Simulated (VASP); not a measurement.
Input:

```xyz
3
Lattice="0.0000 3.0902 3.0902 3.0902 0.0000 3.0902 3.0902 3.0902 0.0000" Properties=species:S:1:pos:R:3 pbc="T T T"
Ag     4.6352     4.6352     4.6352
Ag     1.5451     1.5451     1.5451
S      0.0000     0.0000     0.0000
```

Level of theory: r2SCAN meta-GGA, VASP's PBE PAW potentials (set 64) (plane waves; VASP). Settings: 400 eV cut-off, 10×10×10 Γ-centred mesh, tetrahedra with Blöchl corrections, potentials Ag S.

Task: Predict the energy per atom (σ→0), band gap (over mesh and band path) with the smallest direct gap where there is one.

Result: 
```json
{
  "band gap (over mesh and band path)": "none (metal, semimetal or under 0.01 eV)",
  "energy per atom (σ→0)": "-16.971 eV/atom"
}
```

Total energies compare only between runs with the same potentials, cut-off and functional.

The structure comes from a computed database's Ag2S entry (Fm-3m); how it stands against other phases isn't given here. It was relaxed first.
